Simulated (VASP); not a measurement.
Data:

```
CELL_PARAMETERS angstrom
      6.30283     0.00000     0.00000
      3.15142     4.45678     0.00000
      0.00000     0.00000    20.69146
ATOMIC_POSITIONS crystal
  Mo 0.75175 0.49959 0.34296
  Mo 0.25105 0.49861 0.34313
  Mo 0.74895 0.00139 0.34313
  Mo 0.24825 0.00041 0.34296
  Mo 0.00182 0.99932 0.44560
  Mo 0.50115 0.99982 0.44557
  Mo 0.99818 0.50068 0.44560
  Mo 0.49885 0.50018 0.44557
  Mo 0.75478 0.49233 0.55442
  Mo 0.24753 0.50460 0.55488
  Mo 0.75247 0.99540 0.55488
  Mo 0.24522 0.00767 0.55442
  Mo 0.01832 0.98315 0.66380
  Mo 0.51863 0.98763 0.65511
  Mo 0.98168 0.51685 0.66380
  Mo 0.48137 0.51237 0.65511
  O  0.00000 0.25000 0.73036
```

The numbers are results of PBE GGA, VASP's PBE PAW potentials (set 64) (plane waves; VASP), not measurements. Numerical set-up: PREC = Normal, 400 eV cut-off, 5×6×1 Γ-centred mesh, first-order Methfessel-Paxton smearing of 0.10 eV, potentials Mo O.

### Question
Estimate the energy per atom (σ→0), band gap (on the k-mesh) with the smallest direct gap where there is one.

### Answer

```yaml
band gap (on the k-mesh): none (metal, semimetal or under 0.01 eV)
energy per atom (σ→0): -10.221 eV/atom
```

The absolute energy has meaning only against runs of the same code, potentials and settings.

The cell is a thin slab with vacuum, built from Mo (bcc): (110) face, O adsorbed.
